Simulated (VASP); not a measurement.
# HoO3 (P4/mmm) in VASP: further runs

HoO3 is run at these levels: PBE; tasks: single point, relaxation of cell and atoms.

All numbers are computed with VASP 6.6.1; they aren't measurements. Logs are shortened: lines on timing, memory, paths and dates and some standing lists are left out, and cuts for length are marked.

### Step 1. The cell of the first run

Symmetry: P4/mmm, No. 123, tetragonal system. The conventional cell has a = 3.773 Å, b = 3.773 Å, c = 4.369 Å, α = 90.00°, β = 90.00°, γ = 90.00°. Ho (site symmetry 4/mmm) has 6 O at 1.89 to 2.18 Å within 2.5 Å. Within 2.9 Å of O (site symmetry 4/mmm) lie 2 Ho at 2.18 Å and 8 O at 2.89 Å. O (site symmetry mmm) has 2 Ho at 1.89 Å within 2.5 Å.

The cell was built from a structure type or drawn by symmetry, and may not be a known phase.

### Step 2. Single point, PBE

Contents of INCAR:

```
SYSTEM = HoO3
PREC = Accurate
ENCUT = 600
EDIFF = 1E-6
ISMEAR = 0
SIGMA = 0.1
LREAL = .False.
LASPH = .True.
NELM = 200
ALGO = Normal
ISIF = 2
LWAVE = .False.
LCHARG = .False.
GGA = PE
NBANDS = 22
GGA_COMPAT = .False.
LMAXMIX = 6
```

Contents of KPOINTS:

```
Automatic mesh
0
Gamma
  4 4 4
  0 0 0
```

Contents of POSCAR:

```
HoO3
1.0
    3.7733716200      0.0000000000      0.0000000000
    0.0000000000      3.7733716200      0.0000000000
    0.0000000000      0.0000000000      4.3689555800
Ho O
1 3
Direct
    0.5000000000      0.5000000000      0.5000000000
    0.5000000000      0.5000000000      0.0000000000
    0.0000000000      0.5000000000      0.5000000000
    0.5000000000      0.0000000000      0.5000000000
```

Potentials or basis: VASP PAW PBE potentials, release 64 (Ho_3, O), 4f in core.

The run is started by

```
cat potpaw_PBE.64/Ho_3/POTCAR potpaw_PBE.64/O/POTCAR > POTCAR
mpirun -np 1 vasp_std > vasp.out
```

OUTCAR:

```text
SYSTEM = HoO3
   PREC = Accurate
   ENCUT = 600
   EDIFF = 1E-6
   ISMEAR = 0
   LREAL = .False.
   LASPH = .True.
   NELM = 200
   ISIF = 2
   GGA = PE

 ion  position               nearest neighbor table
   1  0.500  0.500  0.500-   3 1.89   4 1.89   4 1.89   3 1.89   2 2.18   2 2.18
   2  0.500  0.500  0.000-   1 2.18   1 2.18
   3  0.000  0.500  0.500-   1 1.89   1 1.89
   4  0.500  0.000  0.500-   1 1.89   1 1.89

  LATTYP: Found a simple tetragonal cell.
 ALAT       =     3.7733716200
 C/A-ratio  =     1.1578386706

  Lattice vectors:

 A1 = (   3.7733716200,   0.0000000000,   0.0000000000)
 A2 = (   0.0000000000,   3.7733716200,   0.0000000000)
 A3 = (   0.0000000000,   0.0000000000,   4.3689555800)

Analysis of symmetry for initial positions (statically):
=====================================================================
 Subroutine PRICEL returns:
 Original cell was already a primitive cell.

 Routine SETGRP: Setting up the symmetry group for a
 simple tetragonal supercell.

 Subroutine GETGRP returns: Found 16 space group operations
 (whereof 16 operations were pure point group operations)
 out of a pool of 16 trial point group operations.

The static configuration has the point symmetry D_4h.

Analysis of symmetry for dynamics (positions and initial velocities):
=====================================================================
 Subroutine PRICEL returns:
 Original cell was already a primitive cell.

 Routine SETGRP: Setting up the symmetry group for a
 simple tetragonal supercell.

 Subroutine GETGRP returns: Found 16 space group operations
 (whereof 16 operations were pure point group operations)
 out of a pool of 16 trial point group operations.

The dynamic configuration has the point symmetry D_4h.

 Subroutine INISYM returns: Found 16 space group operations
 (whereof 16 operations are pure point group operations),
 and found     1 'primitive' translations

----------------------------------------------------------------------------------------

                                     Primitive cell

  volume of cell :      62.2066

  direct lattice vectors                    reciprocal lattice vectors
     3.773371620  0.000000000  0.000000000     0.265014979  0.000000000  0.000000000
     0.000000000  3.773371620  0.000000000     0.000000000  0.265014979  0.000000000
     0.000000000  0.000000000  4.368955580     0.000000000  0.000000000  0.228887656

  length of vectors
     3.773371620  3.773371620  4.368955580     0.265014979  0.265014979  0.228887656

  position of ions in fractional coordinates (direct lattice)
     0.500000000  0.500000000  0.500000000
     0.500000000  0.500000000  0.000000000
     0.000000000  0.500000000  0.500000000
     0.500000000  0.000000000  0.500000000

  ion indices of the primitive-cell ions
   primitive index   ion index
                 1           1
                 2           2
                 3           3
                 4           4

----------------------------------------------------------------------------------------

 KPOINTS: Automatic mesh

Automatic generation of k-mesh.
 Grid dimensions read from file:
 generate k-points for:    4    4    4

 Generating k-lattice:

  Cartesian coordinates                     Fractional coordinates (reciprocal lattice)
     0.066253745  0.000000000  0.000000000     0.250000000  0.000000000  0.000000000
     0.000000000  0.066253745  0.000000000     0.000000000  0.250000000  0.000000000
     0.000000000  0.000000000  0.057221914     0.000000000  0.000000000  0.250000000

  Length of vectors
     0.066253745  0.066253745  0.057221914

  Shift w.r.t. Gamma in fractional coordinates (k-lattice)
     0.000000000  0.000000000  0.000000000

 Subroutine IBZKPT returns following result:
 ===========================================

 Found     18 irreducible k-points:

 Following reciprocal coordinates:
            Coordinates               Weight
  0.000000  0.000000  0.000000      1.000000
  0.250000  0.000000  0.000000      4.000000
  0.500000  0.000000  0.000000      2.000000
  0.250000  0.250000  0.000000      4.000000
  0.500000  0.250000  0.000000      4.000000
  0.500000  0.500000  0.000000      1.000000
[... 10 lines left out ...]
  0.500000  0.250000  0.500000      4.000000
  0.500000  0.500000  0.500000      1.000000
   k-points           NKPTS =     18   k-points in BZ     NKDIM =     18   number of bands    NBANDS=     22
   number of dos      NEDOS =    301   number of ions     NIONS =      4
   total plane-waves  NPLWV =  32400
   dimension x,y,z NGX =    30 NGY =   30 NGZ =   36
   dimension x,y,z NGXF=    60 NGYF=   60 NGZF=   72
   ions per type =               1   3
   NGX,Y,Z   is equivalent  to a cutoff of  13.22, 13.22, 13.70 a.u.
   NGXF,Y,Z  is equivalent  to a cutoff of  26.43, 26.43, 27.40 a.u.
 SYSTEM =  HoO3
   PREC   = accura    normal or accurate (medium, high low for compatibility)
   ISTART =      0    job   : 0-new  1-cont  2-samecut
   ICHARG =      2    charge: 1-file 2-atom 10-const
   ISPIN  =      1    spin polarized calculation?
   LNONCOLLINEAR =      F non collinear calculations
   LSORBIT =      F    spin-orbit coupling
   LASPH  =      T    aspherical Exc in radial PAW
   ENCUT  =  600.0 eV  44.10 Ry    6.64 a.u.   7.54  7.54  8.73*2*pi/ulx,y,z
   NELM   =    200;   NELMIN=  2; NELMDL= -5     # of ELM steps
   EDIFF  = 0.1E-05   stopping-criterion for ELM
   LREAL  =      F    real-space projection
   EDIFFG = 0.1E-04   stopping-criterion for IOM
   NSW    =      0    number of steps for IOM
   IBRION =     -1    ionic relax: 0-MD 1-quasi-New 2-CG
   NFREE  =      0    steps in history (QN), initial steepest desc. (CG)
   ISIF   =      2    stress and relaxation
   ISYM   =      2    0-nonsym 1-usesym 2-fastsym
   POTIM  = 0.5000    time-step for ionic-motion
   TEBEG  =    0.0;   TEEND  =   0.0 temperature during run
   PSTRESS=    0.0 pullay stress
   NELECT =      27.0000    total number of electrons
   NUPDOWN=      -1.0000    fix difference up-down
   EMIN   =  10.00;   EMAX   =-10.00  energy-range for DOS
   EFERMI =   0.00;   METHOD = LEGACY
   ISMEAR =     0;   SIGMA  =   0.10  broadening in eV -4-tet -1-fermi 0-gaus
   EFERMI_NEDOS =   21; number of points for ismear=-14 and -15
   IALGO  =     38    algorithm
   IMIX   =      4    mixing-type and parameters
     AMIX     =   0.40;   BMIX     =  1.00
     AMIX_MAG =   1.60;   BMIX_MAG =  1.00
  volume/ion in A,a.u.               =      15.55       104.95
  Fermi-wavevector in a.u.,A,eV,Ry     =   1.239511  2.342337 20.903831  1.536388
  Thomas-Fermi vector in A             =   2.373991
   LORBIT       =      0    0 simple, 1 ext, 2 COOP (PROOUT), +10 PAW based schemes
   GGA     = PE    functional components
   LHFCALC =     F    Hartree Fock is set to
   AEXX    =    0.0000 exact exchange contribution
   IVDW    =     0    specifies the selected vdW correction
   LEPSILON=     F    determine dielectric tensor
   LRPA    =     F    only Hartree local field effects (RPA)
 non-spin polarized calculation
 Gauss-broadening in eV      SIGMA  =   0.10
  energy-cutoff  :      600.00
  volume of cell :       62.21
 maximum number of plane-waves:      2113
   NGX = 15   NGY = 15   NGZ = 17

 number of electron      27.0000000 magnetization

 Free energy of the ion-electron system (eV)
  ---------------------------------------------------
  ext. energy  EPLUGINS =         0.00000000
  ---------------------------------------------------
  free energy    TOTEN  =       -20.73518223 eV

  energy without entropy =      -20.67969760  energy(sigma->0) =      -20.70743992

 E-fermi :  -1.8651     XC(G=0):  -8.9827

 val. band max:       -1.9003238060   @ k =   0.5000   0.2500   0.2500
 cond. band min:      -1.8619117349   @ k =   0.2500   0.2500   0.2500
 fundamental gap:      0.0384120711
 Fermi energy:        -1.8651060274

 k-point     1 :       0.0000    0.0000    0.0000
  band No.  band energies     occupation
      1     -21.9603      2.00000
      2     -21.9603      2.00000
      3     -20.9510      2.00000
      4     -18.6031      2.00000
      5     -18.5916      2.00000
      6     -17.5291      2.00000
[... 14 lines left out ...]
     21      12.8064      0.00000
     22      12.9098      0.00000

 k-point     2 :       0.2500    0.0000    0.0000
  band No.  band energies     occupation
      1     -23.1794      2.00000
      2     -21.9378      2.00000
      3     -20.9238      2.00000
      4     -18.5831      2.00000
      5     -17.5184      2.00000
      6     -16.2628      2.00000
[... 14 lines left out ...]
     21      12.0312      0.00000
     22      13.6190      0.00000

 k-point     3 :       0.5000    0.0000    0.0000
  band No.  band energies     occupation
      1     -23.9109      2.00000
      2     -21.9152      2.00000
      3     -20.8962      2.00000
      4     -18.5686      2.00000
      5     -17.5001      2.00000
      6     -13.8648      2.00000
[... 14 lines left out ...]
     21      11.8111      0.00000
     22      14.5667      0.00000

 k-point     4 :       0.2500    0.2500    0.0000
  band No.  band energies     occupation
      1     -23.1657      2.00000
      2     -23.1495      2.00000
      3     -20.8967      2.00000
      4     -17.5069      2.00000
      5     -16.2948      2.00000
      6     -16.2043      2.00000
[... 14 lines left out ...]
     21      11.8066      0.00000
     22      13.5818      0.00000

 k-point     5 :       0.5000    0.2500    0.0000
  band No.  band energies     occupation
      1     -23.8890      2.00000
      2     -23.1356      2.00000
      3     -20.8694      2.00000
      4     -17.4890      2.00000
      5     -16.2363      2.00000
      6     -13.8517      2.00000
[... 14 lines left out ...]
     21      11.9765      0.00000
     22      13.5196      0.00000

 k-point     6 :       0.5000    0.5000    0.0000
  band No.  band energies     occupation
      1     -23.8669      2.00000
      2     -23.8669      2.00000
      3     -20.8422      2.00000
      4     -17.4718      2.00000
      5     -13.8386      2.00000
      6     -13.8386      2.00000
[... 14 lines left out ...]
     21      11.1636      0.00000
     22      12.3123      0.00000

 k-point     7 :       0.0000    0.0000    0.2500
  band No.  band energies     occupation
      1     -21.9569      2.00000
      2     -21.9569      2.00000
      3     -21.3658      2.00000
      4     -18.6009      2.00000
      5     -18.5805      2.00000
      6     -16.7455      2.00000
[... 174 lines left out ...]
      6     -15.9888      2.00000
[... 14 lines left out ...]
     21      13.2189      0.00000
     22      13.3627      0.00000

 k-point    15 :       0.5000    0.0000    0.5000
  band No.  band energies     occupation
      1     -23.9034      2.00000
      2     -21.9087      2.00000
      3     -21.6269      2.00000
      4     -18.5591      2.00000
      5     -15.9754      2.00000
      6     -13.8611      2.00000
[... 14 lines left out ...]
     21      11.5298      0.00000
     22      12.8331      0.00000

 k-point    16 :       0.2500    0.2500    0.5000
  band No.  band energies     occupation
      1     -23.1582      2.00000
      2     -23.1426      2.00000
      3     -21.6275      2.00000
      4     -16.2908      2.00000
      5     -16.2009      2.00000
      6     -15.9758      2.00000
[... 14 lines left out ...]
     21      12.6516      0.00000
     22      13.6907      0.00000

 k-point    17 :       0.5000    0.2500    0.5000
  band No.  band energies     occupation
      1     -23.8816      2.00000
      2     -23.1286      2.00000
      3     -21.5997      2.00000
      4     -16.2327      2.00000
      5     -15.9626      2.00000
      6     -13.8482      2.00000
[... 14 lines left out ...]
     21      11.6982      0.00000
     22      12.9512      0.00000

 k-point    18 :       0.5000    0.5000    0.5000
  band No.  band energies     occupation
      1     -23.8597      2.00000
      2     -23.8597      2.00000
      3     -21.5723      2.00000
      4     -15.9498      2.00000
      5     -13.8351      2.00000
      6     -13.8351      2.00000
[... 14 lines left out ...]
     21      13.0944      0.00000
     22      14.0252      0.00000

------------------------ aborting loop because EDIFF is reached ----------------------------------------

  FORCE on cell =-STRESS in cart. coord.  units (eV):
  Direction    XX          YY          ZZ          XY          YZ          ZX
  --------------------------------------------------------------------------------------
  -------------------------------------------------------------------------------------
  Total       23.7666478     23.7666478      2.1167288      0.0000000      0.0000000      0.0000000
  in kB      612.1272670    612.1272670     54.5178869      0.0000000      0.0000000      0.0000000
  external PRESSURE =     426.2574736 kB  Pullay stress =       0.0000000 kB

 VOLUME and BASIS-vectors are now :
 -----------------------------------------------------------------------------
  energy-cutoff  :      600.00
  volume of cell :       62.21
      direct lattice vectors                 reciprocal lattice vectors
     3.773371620  0.000000000  0.000000000     0.265014979  0.000000000  0.000000000
     0.000000000  3.773371620  0.000000000     0.000000000  0.265014979  0.000000000
     0.000000000  0.000000000  4.368955580     0.000000000  0.000000000  0.228887656

 POSITION                                       TOTAL-FORCE (eV/Angst)
 -----------------------------------------------------------------------------------
      1.88669      1.88669      2.18448         0.000000      0.000000      0.000000
      1.88669      1.88669      0.00000         0.000000      0.000000      0.000000
      0.00000      1.88669      2.18448         0.000000      0.000000      0.000000
      1.88669      0.00000      2.18448         0.000000      0.000000      0.000000
 -----------------------------------------------------------------------------------
    total drift:                                0.000000      0.000000     -0.000000

  FREE ENERGIE OF THE ION-ELECTRON SYSTEM (eV)
  ---------------------------------------------------
  free  energy   TOTEN  =       -20.7351822343 eV

  energy  without entropy=      -20.6796975995  energy(sigma->0) =      -20.70743992
```

Run time: 18 s. Hardware: 1 thread of Intel Xeon 6975P-C (Granite Rapids), shared host; peak memory 0.19 GiB.

Results:

* Free energy: -20.7352 eV
* Pressure: 42.6 GPa
* Band gap on the k mesh: zero (an odd number of electrons rules out a gap without spin polarisation)

Caveat: the k points lie up to 0.42 Å⁻¹ apart, too coarse for converged energies and pressures of a metal; spin-orbit coupling is left out, which moves the levels of the heavy elements; the 4f electrons are frozen in the core, so they carry no moment and show no levels; an odd number of electrons without spin polarisation forces a metal; a magnetic or distorted state may lie lower; the run has no spin polarisation. With open d or f shells a metallic result of PBE can be an artefact of self-interaction; +U or a hybrid may open a gap.

(Part 1 of 2 ends here.)
